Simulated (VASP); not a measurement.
A convergence study with VASP on C (space group no. 227 when undisturbed): one setting is varied, all else stays as given below, so the limit is that of these other settings. One atom is moved off its site, so that forces are finite.

```
CELL_PARAMETERS angstrom
      0.00000     1.79242     1.79242
      1.79242     0.00000     1.79242
      1.79242     1.79242     0.00000
ATOMIC_POSITIONS crystal
  C  0.00805 0.00805 0.00805
  C  0.25000 0.25000 0.25000
```

All values below come from PBE GGA, VASP's PBE PAW potentials (set 64) (plane waves; VASP 6.6.1). The tightest run used: 400 eV cut-off, 18×18×18 Γ-centred mesh, Fermi-Dirac smearing of 0.010 eV, potentials C.

Gaps are read on the run's mesh, which can miss a band edge.

Question: The settings run are 3×3×3 mesh; 4×4×4 mesh; 5×5×5 mesh; 6×6×6 mesh; 7×7×7 mesh; 8×8×8 mesh; 9×9×9 mesh; 10×10×10 mesh; 11×11×11 mesh; 14×14×14 mesh; 15×15×15 mesh; 17×17×17 mesh; 18×18×18 mesh. From which on does the energy per atom stay within 0.01 eV/atom of the tightest run?

Answer: From 6×6×6 mesh on: it is off by 0.0049 there and by no more than 0.01 in any finer run, while 5×5×5 mesh is off by 0.0169.
```
setting        E (eV/atom)  pressure (GPa)  largest force (eV/Å)  gap on the mesh (eV)  irreducible k-points  difference judged (eV/atom)
-------------  -----------  --------------  --------------------  --------------------  --------------------  ---------------------------
3×3×3 mesh         -8.7774           -2.93                 2.234                 3.558                     6                       0.2945
4×4×4 mesh         -9.0039           -6.54                 2.053                 3.874                    13                       0.0680
5×5×5 mesh         -9.0551           -7.14                 1.998                 3.610                    19                       0.0169
6×6×6 mesh         -9.0671           -7.44                 1.980                 3.597                    32                       0.0049
7×7×7 mesh         -9.0703           -7.51                 1.975                 3.701                    44                       0.0016
8×8×8 mesh         -9.0719           -7.41                 1.973                 3.580                    65                       0.0001
9×9×9 mesh         -9.0719           -7.47                 1.972                 3.598                    85                       0.0001
10×10×10 mesh      -9.0720           -7.46                 1.972                 3.615                   116                       0.0001
11×11×11 mesh      -9.0719           -7.49                 1.972                 3.577                   146                       0.0001
14×14×14 mesh      -9.0720           -7.48                 1.972                 3.578                   288                       0.0000
15×15×15 mesh      -9.0719           -7.50                 1.972                 3.599                   344                       0.0001
17×17×17 mesh      -9.0721           -7.46                 1.972                 3.580                   489                       0.0001
18×18×18 mesh      -9.0719           -7.49                 1.972                 3.595                   580                       0.0000
```

Left out are rungs that failed or repeat a setting and relaxations that didn't move; long series are thinned to 24 rows.

The structure is a typed C crystal (space group no. 227). The cell was not relaxed at this level, it is distorted from the ideal structure.
